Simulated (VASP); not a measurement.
Calculation: PBE GGA, VASP's PBE PAW potentials (set 64) (plane waves; VASP).

The input files of a VASP run:

**INCAR**
```
ALGO  =  Fast
EDIFF  =  1E-5
EDIFFG  =  -0.03
ENCUT  =  400
GGA  =  PE
IBRION  =  2
ISIF  =  2
ISMEAR  =  0
ISPIN  =  2
ISYM  =  0
LASPH  =  T
LCHARG  =  F
LORBIT  =  10
LREAL  =  Auto
LWAVE  =  T
MAGMOM  =  63*0.0317
NELECT  =  252.0
NELM  =  100
NELMIN  =  4
NSW  =  70
NUPDOWN  =  2
PREC  =  Normal
SIGMA  =  0.05
SYSTEM  =  C31NSi31
```

POSCAR:
```
C31NSi31
1
    8.7583314357     0.0000000000     0.0000000000
    0.0000000000     8.7583314357    -0.0000000000
   -0.0000000000    -0.0000000000     8.7583314357
Si C N
31 31 1
Direct
  0.4951410000   0.0032100000  -0.0007060000
  0.7500130000   0.2450920000  -0.0026560000
  0.7486350000  -0.0049780000   0.2475700000
  0.0000000000   0.0000000000   0.0000000000
  0.2546920000   0.2457930000   0.0002680000
  0.4966150000   0.4998940000  -0.0014630000
  0.7500000000   0.7500000000   0.0000000000
  0.2518050000  -0.0014870000   0.2495310000
  0.7491570000   0.5015410000   0.2502630000
  0.5024010000   0.0002790000   0.5022500000
  0.7478080000   0.2510620000   0.4969620000
  0.7500000000   0.0000000000   0.7500000000
  0.0000000000   0.5000000000   0.0000000000
  0.2500000000   0.7500000000   0.0000000000
  0.0000000000   0.2500000000   0.2500000000
  0.2543080000   0.4974380000   0.2497220000
  0.5000000000   0.7500000000   0.2500000000
  0.0000000000   0.0000000000   0.5000000000
  0.2449030000   0.2504750000   0.5012360000
  0.4969090000   0.5018250000   0.4957850000
  0.7500000000   0.7500000000   0.5000000000
  0.2500000000   0.0000000000   0.7500000000
  0.5000000000   0.2500000000   0.7500000000
  0.7500000000   0.5000000000   0.7500000000
  0.0000000000   0.7500000000   0.2500000000
  0.0000000000   0.5000000000   0.5000000000
  0.2500000000   0.7500000000   0.5000000000
  0.0000000000   0.2500000000   0.7500000000
  0.2500000000   0.5000000000   0.7500000000
  0.5000000000   0.7500000000   0.7500000000
  0.0000000000   0.7500000000   0.7500000000
  0.6275630000   0.1304820000   0.1254410000
  0.8750000000   0.3750000000   0.1250000000
  0.8750000000   0.1250000000   0.3750000000
  0.1250000000   0.1250000000   0.1250000000
  0.3778720000   0.3769380000   0.1246300000
  0.6250000000   0.6250000000   0.1250000000
  0.8750000000   0.8750000000   0.1250000000
  0.3775150000   0.1240020000   0.3796610000
  0.8750000000   0.6250000000   0.3750000000
  0.6250000000   0.1250000000   0.6250000000
  0.8750000000   0.3750000000   0.6250000000
  0.8750000000   0.1250000000   0.8750000000
  0.1250000000   0.6250000000   0.1250000000
  0.3750000000   0.8750000000   0.1250000000
  0.1250000000   0.3750000000   0.3750000000
  0.3750000000   0.6250000000   0.3750000000
  0.6250000000   0.8750000000   0.3750000000
  0.1250000000   0.1250000000   0.6250000000
  0.3750000000   0.3750000000   0.6250000000
  0.6250000000   0.6250000000   0.6250000000
  0.8750000000   0.8750000000   0.6250000000
  0.3750000000   0.1250000000   0.8750000000
  0.6250000000   0.3750000000   0.8750000000
  0.8750000000   0.6250000000   0.8750000000
  0.1250000000   0.8750000000   0.3750000000
  0.1250000000   0.6250000000   0.6250000000
  0.3750000000   0.8750000000   0.6250000000
  0.1250000000   0.3750000000   0.8750000000
  0.3750000000   0.6250000000   0.8750000000
  0.6250000000   0.8750000000   0.8750000000
  0.1250000000   0.8750000000   0.8750000000
  0.6213350000   0.3777650000   0.3741100000
```

KPOINTS:
```
Automatic
0
Gamma
1 1 1
```

POTCAR, in this order: Si C N (PBE.64 set). Program: vasp_gam.

The cell is charged, with a uniform compensating background. NUPDOWN holds it in a triplet, which need not be the ground state: a singlet may lie lower. The supercell is sampled at Γ alone, which is coarse: total energies, pressure and levels can be off, energies of defects by several tenths of an eV.

Question: What does the run give for the energy per atom (σ→0)?

Answer: 
```yaml
energy per atom (σ→0): -7.551 eV/atom
```

File OSZICAR:
```
...
RMM:   4    -0.475713894935E+03   -0.19892E-07   -0.27136E-07   147   0.175E-03
  15 F= -.47571389E+03 E0= -.47571389E+03  d E =-.574577E-03  mag=     2.0000
       N       E                     dE             d eps       ncg     rms          rms(c)
DAV:   1    -0.475714102368E+03   -0.20745E-03   -0.35093E-02   688   0.481E-01    0.495E-02
RMM:   2    -0.475714123029E+03   -0.20661E-04   -0.53342E-04   640   0.572E-02    0.238E-02
RMM:   3    -0.475714123063E+03   -0.33768E-07   -0.10144E-04   643   0.228E-02    0.150E-02
RMM:   4    -0.475714122495E+03    0.56771E-06   -0.25201E-05   409   0.109E-02
  16 F= -.47571412E+03 E0= -.47571412E+03  d E =-.227560E-03  mag=     2.0000
```

The cell is a supercell with a defect, built from SiC (zinc blende): N_C-vac_Si, charge +1.
